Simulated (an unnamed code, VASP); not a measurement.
# One calculation of AlBiH2, two programs

File INCAR:

```
SYSTEM = AlBiH2
ALGO = Fast
DIPOL = 0.5 0.5 0.383
EDIFF = 1E-6
ENCUT = 520
GGA = PE
IDIPOL = 3
ISIF = 2
ISMEAR = 0
IVDW = 12
LASPH = .True.
LCHARG = .False.
LDIPOL = .True.
LREAL = .False.
LWAVE = .False.
NBANDS = 30
NELM = 80
PREC = Accurate
SIGMA = 0.05
```

Contents of KPOINTS:

```
k-points
0
Gamma
  6 6 1
  0 0 0
```

The input POSCAR:

```
AlBiH2
1.0
    4.5707521022      0.0000000000      0.0000000000
   -2.2853760511      3.9583874349      0.0000000000
    0.0000000000      0.0000000000     25.8921327626
Al Bi H
2 2 4
Direct
    0.3333333333      0.6666666667      0.2742645723
    0.4444444444      1.8888888889      0.5270852434
    0.6666666667      0.3333333333      0.2428310938
    0.7777777778      1.5555555556      0.4956517649
    0.3333333333      0.6666666667      0.3358574769
    0.6666666667      0.3333333333      0.1737979656
    0.4444444444      1.8888888889      0.5886781480
    0.7777777778      1.5555555556      0.4266186367
```

Input for the unnamed code:

```yaml
crystal:
  lattice:
    - [4.5707521022, 0.0, 0.0]
    - [-2.2853760511, 3.9583874349, 0.0]
    - [0.0, 0.0, 25.8921327626]
  atoms:
    - { symbol: Al, position: [0.3333333333, 0.6666666667, 0.2742645723] }
    - { symbol: Bi, position: [0.6666666667, 0.3333333333, 0.2428310938] }
    - { symbol: H, position: [0.3333333333, 0.6666666667, 0.3358574769] }
    - { symbol: H, position: [0.6666666667, 0.3333333333, 0.1737979656] }
    - { symbol: Al, position: [0.4444444444, 1.8888888889, 0.5270852434] }
    - { symbol: Bi, position: [0.7777777778, 1.5555555556, 0.4956517649] }
    - { symbol: H, position: [0.4444444444, 1.8888888889, 0.588678148] }
    - { symbol: H, position: [0.7777777778, 1.5555555556, 0.4266186367] }
basis:
  ecutwfc: 420
kpoints:
  mp_grid: { grid: [6, 6, 1] }
hamiltonian:
  xc: pbe
  dispersion: d3bj
scf:
  occupations: { method: gaussian, width: 0.05 }
output:
  forces: true
  eigenvalues: true
efield:
  axis: 3
  dipole_correction: true
  ramp_width: 0.04
```

Alike in both runs: task single point; functional PBE; dispersion D3(BJ); k mesh 6 × 6 × 1; occupations gaussian, width 0.05 eV; no spin polarisation.

|  | VASP | unnamed code |
| --- | --- | --- |
| version | VASP 6.6.1 | unnamed code |
| potentials or method | VASP PAW PBE potentials, release 64 (Al, Bi_d, H) | scalar-relativistic, plane waves, PAW |
| plane-wave cutoff (eV) | 520 | 420 |
| valence electrons in the cell | 40 | 40 |

|  | VASP | unnamed code | unnamed code less VASP |
| --- | --- | --- | --- |
| gap on the k mesh at the Fermi level (eV) | 0.39 | 0.39 | +0.006 |
| least direct gap on the mesh (eV) | 0.39 | 0.39 | +0.006 |
| rms of the force components (eV/Å) | 0.010 | 0.010 | +0.0003 |

Caveats: spin-orbit coupling is left out, which as a rule narrows the gap of such compounds by several tenths of an eV.

Cost of the runs:

- unnamed code: 5.5 s of wall time on 1 thread of an AMD EPYC 9R45 (Zen 5), started by `dft run input.yaml --threads 1 --pin off --max-ram 3072MiB --backend cpu --events-out ev --progress --plain --runs-dir out`.

Each run was timed once on a shared host, so it is rough. A time includes anything else that the run computed. The unnamed code was a development build. These times show the scale of the cost.
